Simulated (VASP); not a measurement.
Calculation: PBE GGA, VASP's PBE PAW potentials (set 64) (plane waves; VASP).

VASP input:

**INCAR**
```
SYSTEM = CsPbBr3
PREC = Accurate
ENCUT = 420
EDIFF = 1E-09
NELM = 100
ALGO = Normal
LREAL = Auto
LASPH = .TRUE.
ISMEAR = -1
SIGMA = 0.05
GGA = PE
LMAXMIX = 4
LWAVE = .FALSE.
LCHARG = .FALSE.
ISIF = 2
```

### KPOINTS
```
Automatic mesh
0
Gamma
3 2 3
0 0 0
```

### POSCAR
```
CsPbBr3
1
    8.2890000000     0.0000000000     0.0000000000
    0.0000000000    11.6472710000     0.0000000000
    0.0000000000     0.0000000000     7.9431090000
Cs Pb Br
4 4 12
Direct
  0.4398400000   0.2500000000   0.5194500000
  0.5601600000   0.7500000000   0.4805500000
  0.0601600000   0.7500000000   0.0194500000
  0.9398400000   0.2500000000   0.9805500000
  0.0000000000   0.5000000000   0.5000000000
  0.5000000000   0.5000000000   0.0000000000
  0.5000000000   0.0000000000   0.0000000000
  0.0000000000   0.0000000000   0.5000000000
  0.9937400000   0.7500000000   0.5596700000
  0.0062600000   0.2500000000   0.4403300000
  0.5062600000   0.2500000000   0.0596700000
  0.4937400000   0.7500000000   0.9403300000
  0.2010200000   0.0317000000   0.8027900000
  0.7989800000   0.9683000000   0.1972100000
  0.2989800000   0.9683000000   0.3027900000
  0.7010200000   0.0317000000   0.6972100000
  0.7010200000   0.4683000000   0.6972100000
  0.2989800000   0.5317000000   0.3027900000
  0.7989800000   0.5317000000   0.1972100000
  0.2010200000   0.4683000000   0.8027900000
```

POTCAR, in this order: Cs_sv Pb_d Br (PBE.64 set). Program: vasp_std.

What VASP printed:

OSZICAR:
```
       N       E                     dE             d eps       ncg     rms          rms(c)
DAV:   1     0.156396406094E+04    0.15640E+04   -0.66816E+04  1720   0.128E+03
DAV:   2     0.170022746073E+03   -0.13939E+04   -0.13367E+04  2008   0.325E+02
DAV:   3    -0.572677865225E+02   -0.22729E+03   -0.22585E+03  2296   0.158E+02
DAV:   4    -0.652877200468E+02   -0.80199E+01   -0.79939E+01  1952   0.382E+01
DAV:   5    -0.656807849253E+02   -0.39306E+00   -0.39290E+00  2248   0.732E+00    0.855E+00
DAV:   6    -0.635272275074E+02    0.21536E+01   -0.36900E+00  2448   0.110E+01    0.506E+00
DAV:   7    -0.633869541222E+02    0.14027E+00   -0.23984E+00  2344   0.487E+00    0.199E+00
DAV:   8    -0.634208003122E+02   -0.33846E-01   -0.33241E-01  2248   0.254E+00    0.549E-01
DAV:   9    -0.634233105939E+02   -0.25103E-02   -0.39386E-02  2352   0.895E-01    0.174E-01
DAV:  10    -0.634248821448E+02   -0.15716E-02   -0.49780E-03  1984   0.201E-01    0.108E-01
DAV:  11    -0.634257971318E+02   -0.91499E-03   -0.11242E-03  2104   0.149E-01    0.243E-02
DAV:  12    -0.634258482982E+02   -0.51166E-04   -0.11057E-04  2520   0.371E-02    0.221E-02
DAV:  13    -0.634258479730E+02    0.32521E-06   -0.46372E-05  2256   0.228E-02    0.339E-03
DAV:  14    -0.634258482473E+02   -0.27427E-06   -0.28567E-06  1968   0.545E-03    0.240E-03
DAV:  15    -0.634258485276E+02   -0.28027E-06   -0.35653E-07  2016   0.274E-03    0.150E-03
DAV:  16    -0.634258484793E+02    0.48220E-07   -0.20033E-07  2288   0.218E-03    0.186E-04
DAV:  17    -0.634258484679E+02    0.11434E-07   -0.19960E-08  1976   0.415E-04    0.205E-04
DAV:  18    -0.634258484668E+02    0.11205E-08   -0.17839E-09  1312   0.166E-04    0.697E-05
DAV:  19    -0.634258484743E+02   -0.75288E-08   -0.51338E-10  1128   0.154E-04    0.490E-05
DAV:  20    -0.634258484743E+02    0.43656E-10   -0.13894E-10  1056   0.954E-05
   1 F= -.63425848E+02 E0= -.63425848E+02  d E =-.334332E-08
```

**OUTCAR**
```
------------------------ aborting loop because EDIFF is reached ----------------------------------------
  FORCE on cell =-STRESS in cart. coord.  units (eV):
  Direction    XX          YY          ZZ          XY          YZ          ZX
  --------------------------------------------------------------------------------------
  Total       10.5136337     10.3471420     10.1114031      0.0000000      0.0000000      0.0000000
  in kB       21.9657776     21.6179322     21.1254108      0.0000000      0.0000000      0.0000000
  external PRESSURE =      21.5697069 kB  Pullay stress =       0.0000000 kB
  volume of cell :      766.86
      direct lattice vectors                 reciprocal lattice vectors
     8.289000000  0.000000000  0.000000000     0.120641814  0.000000000  0.000000000
     0.000000000 11.647271000  0.000000000     0.000000000  0.085857022  0.000000000
     0.000000000  0.000000000  7.943109000     0.000000000  0.000000000  0.125895289
 POSITION                                       TOTAL-FORCE (eV/Angst)
 -----------------------------------------------------------------------------------
      3.64583      2.91182      4.12605         0.017166      0.000000     -0.017390
      4.64317      8.73545      3.81706        -0.017166      0.000000      0.017390
      0.49867      8.73545      0.15449        -0.017166      0.000000     -0.017390
      7.79033      2.91182      7.78862         0.017166     -0.000000      0.017390
      0.00000      5.82364      3.97155         0.000000      0.000000     -0.000000
      4.14450      5.82364      0.00000         0.000000      0.000000     -0.000000
      4.14450      0.00000      0.00000         0.000000      0.000000     -0.000000
      0.00000      0.00000      3.97155         0.000000      0.000000     -0.000000
      8.23711      8.73545      4.44552         0.012404     -0.000000      0.091125
      0.05189      2.91182      3.49759        -0.012404      0.000000     -0.091125
      4.19639      2.91182      0.47397        -0.012404     -0.000000      0.091125
      4.09261      8.73545      7.46914         0.012404      0.000000     -0.091125
      1.66625      0.36922      6.37665        -0.050621      0.048797      0.062426
      6.62275     11.27805      1.56646         0.050621     -0.048797     -0.062426
      2.47825     11.27805      2.40509         0.050621     -0.048797      0.062426
      5.81075      0.36922      5.53802        -0.050621      0.048797     -0.062426
      5.81075      5.45442      5.53802        -0.050621     -0.048797     -0.062426
      2.47825      6.19285      2.40509         0.050621      0.048797      0.062426
      6.62275      6.19285      1.56646         0.050621      0.048797     -0.062426
      1.66625      5.45442      6.37665        -0.050621     -0.048797      0.062426
 -----------------------------------------------------------------------------------
    total drift:                                0.000000      0.000000      0.000000
  FREE ENERGIE OF THE ION-ELECTRON SYSTEM (eV)
  ---------------------------------------------------
  free  energy   TOTEN  =       -63.4258484743 eV

  energy  without entropy=      -63.4258484709  energy(sigma->0) =      -63.42584847
```
(Selected blocks of OUTCAR.)

The structure comes from a computed database's CsPbBr3 entry; how it stands against other phases isn't given here. The cell was not relaxed at this level. The run is one of a series of settings (EDIFF = 1E-09, ENCUT = 420, KPOINTS 3×2×3 Γ-centred mesh against the base run), some of them coarse on purpose.
